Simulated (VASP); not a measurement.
# Si2O3 in VASP: further runs

Runs on Si2O3. Level: PBE+D3(BJ). Tasks: single point.

Everything below comes from runs of VASP 6.6.1. Logs are shortened: lines on timing, memory, paths and dates and some standing lists are left out, and cuts for length are marked.

## Step 1: The cell of the first run

The cell holds a slab with vacuum, 5 atoms: a = 4.435 Å, b = 2.675 Å, c = 19.107 Å, α = 90.00°, β = 90.00°, γ = 90.00°.

## Step 2: Single point, PBE+D3(BJ), collinear spin

INCAR reads:

```
  PREC = Accurate
  ENCUT = 520
  EDIFF = 1E-6
  ISMEAR = 0
  SIGMA = 0.05
  LREAL = F
  LASPH = T
  NELM = 200
  ALGO = Normal
  ISIF = 2
  LWAVE = F
  LCHARG = F
  ISPIN = 2
  MAGMOM = 0 0 0 0 2
  LORBIT = 11
  LDIPOL = T
  IDIPOL = 3
  DIPOL = 0.5 0.5 0.284
  GGA = PE
  IVDW = 12
  NBANDS = 25
  GGA_COMPAT = F
  NELMDL = -8
```

KPOINTS reads:

```
regular mesh
0
Gamma
  6 10 1
```

POSCAR reads:

```
Si2O3
1.0
    4.4348229101      0.0000000000      0.0000000000
    0.0000000000      2.6747402367      0.0000000000
    0.0000000000      0.0000000000     19.1071906016
Si O
2 3
Direct
    0.1679831860      0.2500000000      0.3196278683
    0.6679831860      0.7500000000      0.2093452713
    0.3920168140      0.7500000000      0.2805797730
    0.8920168140      0.2500000000      0.2483933666
    0.7929831860      0.8750000000      0.3625436489
```

Potentials or basis: VASP PAW PBE potentials, release 64 (Si, O).

On the command line:

```
cat potpaw_PBE.64/Si/POTCAR potpaw_PBE.64/O/POTCAR > POTCAR
mpirun -np 1 vasp_std > vasp.out
```

OUTCAR:

```text
PREC = Accurate
   ENCUT = 520
   EDIFF = 1E-6
   ISMEAR = 0
   LREAL = F
   LASPH = T
   NELM = 200
   ISIF = 2
   ISPIN = 2
   LORBIT = 11
   GGA = PE
   IVDW = 12
   NELMDL = -8
 IVDW          = 12

 ion  position               nearest neighbor table
   1  0.168  0.250  0.320-   3 1.83   3 1.83   4 1.83   5 2.11   5 2.50
   2  0.668  0.750  0.209-   4 1.83   4 1.83   3 1.83
   3  0.392  0.750  0.281-   1 1.83   1 1.83   2 1.83
   4  0.892  0.250  0.248-   2 1.83   2 1.83   1 1.83
   5  0.793  0.875  0.363-   1 2.11   1 2.50

  LATTYP: Found a simple orthorhombic cell.
 ALAT       =     2.6747402367
 B/A-ratio  =     1.6580387319
 C/A-ratio  =     7.1435686873

  Lattice vectors:

 A1 = (   0.0000000000,  -2.6747402367,   0.0000000000)
 A2 = (   4.4348229101,   0.0000000000,   0.0000000000)
 A3 = (   0.0000000000,   0.0000000000,  19.1071906016)

Analysis of symmetry for initial positions (statically):
=====================================================================
 Subroutine PRICEL returns:
 Original cell was already a primitive cell.

 Routine SETGRP: Setting up the symmetry group for a
 simple orthorhombic supercell.

 Subroutine GETGRP returns: Found  1 space group operations
 (whereof  1 operations were pure point group operations)
 out of a pool of  8 trial point group operations.

The static configuration has the point symmetry C_1 .

Analysis of symmetry for dynamics (positions and initial velocities):
=====================================================================
 Subroutine PRICEL returns:
 Original cell was already a primitive cell.

 Routine SETGRP: Setting up the symmetry group for a
 simple orthorhombic supercell.

 Subroutine GETGRP returns: Found  1 space group operations
 (whereof  1 operations were pure point group operations)
 out of a pool of  8 trial point group operations.

The dynamic configuration has the point symmetry C_1 .

Analysis of structural, dynamic, and magnetic symmetry:
=====================================================================
 Subroutine PRICEL returns:
 Original cell was already a primitive cell.

 Routine SETGRP: Setting up the symmetry group for a
 simple orthorhombic supercell.

 Subroutine GETGRP returns: Found  1 space group operations
 (whereof  1 operations were pure point group operations)
 out of a pool of  8 trial point group operations.

The overall configuration has the point symmetry C_1 .

 Subroutine INISYM returns: Found  1 space group operations
[... 142 lines left out ...]
 number of electron      25.9999991 magnetization       0.0983937

 number of electron      25.9999991 magnetization      -0.0583363

 dipolmoment           0.000000      0.000000      0.135138 electrons x Angstroem

 Free energy of the ion-electron system (eV)
  ---------------------------------------------------
  ext. energy  EPLUGINS =         0.00000000
  ---------------------------------------------------
  free energy    TOTEN  =       -30.21105563 eV

  energy without entropy =      -30.20928808  energy(sigma->0) =      -30.21017185

 E-fermi :  -2.8443     XC(G=0):  -3.3728

 val. band max:       -2.8467770109   @ k =   0.3333   0.5000   0.0000
 cond. band min:      -2.8160603861   @ k =   0.5000   0.5000   0.0000
 fundamental gap:      0.0307166247
 Fermi energy:        -2.8443459627

 spin component 1

 k-point     1 :       0.0000    0.0000    0.0000
  band No.  band energies     occupation
      1     -25.5131      1.00000
      2     -23.6062      1.00000
      3     -19.4902      1.00000
      4     -14.6195      1.00000
      5     -10.8376      1.00000
      6      -9.7392      1.00000
[... 661 lines left out ...]
     24       7.0205      0.00000
     25       7.3177      0.00000

 [... further k-points ...]

 spin component 2

 k-point     1 :       0.0000    0.0000    0.0000
  band No.  band energies     occupation
      1     -25.4944      1.00000
      2     -23.5882      1.00000
      3     -19.7118      1.00000
      4     -14.6059      1.00000
      5     -10.8057      1.00000
      6      -9.7201      1.00000
[... 661 lines left out ...]
     24       7.0244      0.00000
     25       7.3319      0.00000

 [... further k-points ...]

------------------------ aborting loop because EDIFF is reached ----------------------------------------

 vacuum level on the upper side and lower side of the slab       (xc-potential included)         1.002        -1.002

 Edisp (eV)   -0.61851

 E8    (eV) :    -0.2307

  FORCE on cell =-STRESS in cart. coord.  units (eV):
  Direction    XX          YY          ZZ          XY          YZ          ZX
  --------------------------------------------------------------------------------------
  -------------------------------------------------------------------------------------
  Total     -10.86427    -1.15072    -0.36182    -0.39651    -0.14827     3.80704
  in kB     -76.79917    -8.13440    -2.55773    -2.80290    -1.04814    26.91184
  external pressure =      -29.16 kB  Pullay stress =        0.00 kB

 VOLUME and BASIS-vectors are now :
 -----------------------------------------------------------------------------
  energy-cutoff  :      520.00
  volume of cell :      226.65
      direct lattice vectors                 reciprocal lattice vectors
     4.434822910  0.000000000  0.000000000     0.225488147  0.000000000  0.000000000
     0.000000000  2.674740237  0.000000000     0.000000000  0.373868081  0.000000000
     0.000000000  0.000000000 19.107190602     0.000000000  0.000000000  0.052336318

 POSITION                                       TOTAL-FORCE (eV/Angst)
 -----------------------------------------------------------------------------------
      0.74498      0.66869      6.10719        -4.109057     -0.660180      0.200332
      2.96239      2.00606      4.00000         0.903920      0.016338      0.548409
      1.73853      2.00606      5.36109        -2.252824     -0.243023      1.197408
      3.95594      0.66869      4.74610         0.203772      0.468839     -1.538428
      3.51674      2.34040      6.92719         5.254189      0.418026     -0.407721
 -----------------------------------------------------------------------------------
    total drift:                                0.001470     -0.000032     -0.000345

  FREE ENERGIE OF THE ION-ELECTRON SYSTEM (eV)
  ---------------------------------------------------
  free  energy   TOTEN  =       -30.8295695021 eV

  energy  without entropy=      -30.8278019519  energy(sigma->0) =      -30.82868573

 vacuum level on the upper side and lower side of the slab         4.113         2.051

 total charge

# of ion       s       p       d       tot
------------------------------------------
    1        0.688   0.667   0.000   1.355
    2        0.832   0.681   0.000   1.513
    3        1.569   3.548   0.000   5.117
    4        1.565   3.564   0.000   5.129
    5        1.609   3.148   0.000   4.757
--------------------------------------------------
tot          6.263  11.608   0.000  17.871

 magnetization (x)

# of ion       s       p       d       tot
------------------------------------------
    1        0.014   0.010   0.000   0.025
    2        0.002   0.004   0.000   0.006
    3        0.002   0.014   0.000   0.016
    4        0.001   0.007   0.000   0.007
    5       -0.001  -0.129   0.000  -0.130
--------------------------------------------------
tot          0.018  -0.093   0.000  -0.075
```

OSZICAR:

```text
N       E                     dE             d eps       ncg     rms          rms(c)
DAV:   1     0.215931507021E+03    0.21593E+03   -0.99060E+03  3200   0.798E+02
DAV:   2    -0.155322761449E+01   -0.21748E+03   -0.20215E+03  4657   0.195E+02
DAV:   3    -0.328118313242E+02   -0.31259E+02   -0.30708E+02  4201   0.840E+01
DAV:   4    -0.334308685268E+02   -0.61904E+00   -0.61798E+00  4053   0.138E+01
[... 24 lines left out ...]
DAV:  29    -0.302110480909E+02   -0.30227E-04   -0.33709E-06  3435   0.834E-03    0.140E-03
DAV:  30    -0.302110506292E+02   -0.25383E-05   -0.95377E-07  3410   0.506E-03    0.973E-04
DAV:  31    -0.302110541836E+02   -0.35543E-05   -0.67773E-07  3271   0.383E-03    0.545E-04
DAV:  32    -0.302110555256E+02   -0.13420E-05   -0.32828E-07  3448   0.295E-03    0.787E-04
DAV:  33    -0.302110556287E+02   -0.10313E-06   -0.18764E-07  3263   0.246E-03
   1 F= -.30829570E+02 E0= -.30828686E+02  d E =-.176755E-02  mag=    -0.0584
```

Wall time 20 min (1 thread of Intel Xeon 8259CL, shared host); peak memory 0.54 GiB.

Results:

* Free energy: -30.8296 eV
* Largest force: 5.287 eV/Å
* Net moment: -0.06 μB per cell
* Site moments: Si +0.03, +0.01; O +0.02, +0.01, -0.13 μB
* Valence electrons inside the program's atomic spheres: Si 1.35, 1.51; O 5.12, 5.13, 4.76
* Dispersion energy per atom: -0.124 eV

Forces on the atoms (eV/Å):
```
Si  -4.109 -0.660  0.200
Si   0.904  0.016  0.548
O   -2.253 -0.243  1.197
O    0.204  0.469 -1.538
O    5.254  0.418 -0.408
```

## Step 3: Single point, PBE+D3(BJ), collinear spin

INCAR reads:

```
PREC = Accurate
ENCUT = 520
EDIFF = 1E-6
ISMEAR = 0
SIGMA = 0.05
LREAL = F
LASPH = T
NELM = 200
ALGO = Normal
ISIF = 2
LWAVE = F
LCHARG = T
ISPIN = 2
MAGMOM = 0 0 0 0 2
LORBIT = 11
LDIPOL = T
IDIPOL = 3
DIPOL = 0.5 0.5 0.296
GGA = PE
IVDW = 12
LELF = T
LVHAR = T
LVACPOTAV = T
NBANDS = 25
GGA_COMPAT = F
NELMDL = -8
```

KPOINTS reads:

```
Automatic mesh
0
Gamma
  6 10 1
```

POSCAR, as its differences from that of step 2:

```diff
@@ -12,2 +12,2 @@
     0.8920168140      0.2500000000      0.2483933666
-    0.7929831860      0.8750000000      0.3625436489
+    0.7929831860      0.8750000000      0.4206369617
```

Potentials or basis: VASP PAW PBE potentials, release 64 (Si, O).

On the command line:

```
cat potpaw_PBE.64/Si/POTCAR potpaw_PBE.64/O/POTCAR > POTCAR
mpirun -np 1 vasp_std > vasp.out
```

Run time: 22 min. Hardware: 1 thread of Intel Xeon 8259CL, shared host; peak memory 0.54 GiB.

The run converged. Its results:

| Item | Value |
| --- | --- |
| Free energy | -29.3410 eV |
| Largest force | 1.011 eV/Å |
| Band gap on the k mesh | zero (filled and empty bands overlap) |
| Net moment | 1.97 μB per cell |
| Site moments | Si +0.13, +0.02; O +0.04, +0.01, +1.38 μB |
| Valence electrons inside the program's atomic spheres | Si 1.47, 1.52; O 5.13, 4.60 (each value once) |
| Dispersion energy per atom | -0.117 eV |

Forces in eV/Å, atoms in the order of the input:
```
Si  -0.272 -0.163  0.560
Si   0.045  0.013  0.122
O   -0.325 -0.024  0.091
O    0.080  0.024  0.108
O    0.472  0.151 -0.881
```

Levels at points of the mesh, in eV from the Fermi level:
Spin up:
| k point | band 11 | band 12 | band 13 | band 14 | band 15 | band 16 | band 17 | band 18 |
| --- | --- | --- | --- | --- | --- | --- | --- | --- |
| (0.00, 0.00, 0.00) | -2.93 | -2.37 | -1.17 | -0.88 | 2.54 | 3.78 | 5.11 | 5.29 |
| (0.50, 0.00, 0.00) | -2.90 | -2.44 | -1.32 | -1.17 | 2.54 | 3.49 | 5.56 | 6.30 |
| (0.00, 0.50, 0.00) | -2.66 | -2.04 | -0.33 | 0.02 | 1.12 | 1.65 | 6.43 | 6.52 |
| (0.50, 0.50, 0.00) | -2.77 | -2.04 | -0.59 | -0.42 | 1.73 | 2.11 | 4.85 | 5.30 |
Spin down:
```tsv
k point	band 9	band 10	band 11	band 12	band 13	band 14	band 15	band 16
(0.00, 0.00, 0.00)	-4.43	-3.36	-1.53	-0.22	0.53	1.69	2.75	3.93
(0.50, 0.00, 0.00)	-5.02	-2.89	-2.72	-0.46	0.71	1.70	2.63	3.96
(0.00, 0.50, 0.00)	-4.59	-1.57	-0.36	-0.27	0.47	0.99	1.20	2.26
(0.50, 0.50, 0.00)	-4.42	-1.41	-0.83	-0.20	0.24	0.47	2.04	2.64
```

The gap in the log of VASP goes by the Fermi energy; the results here count the filled bands.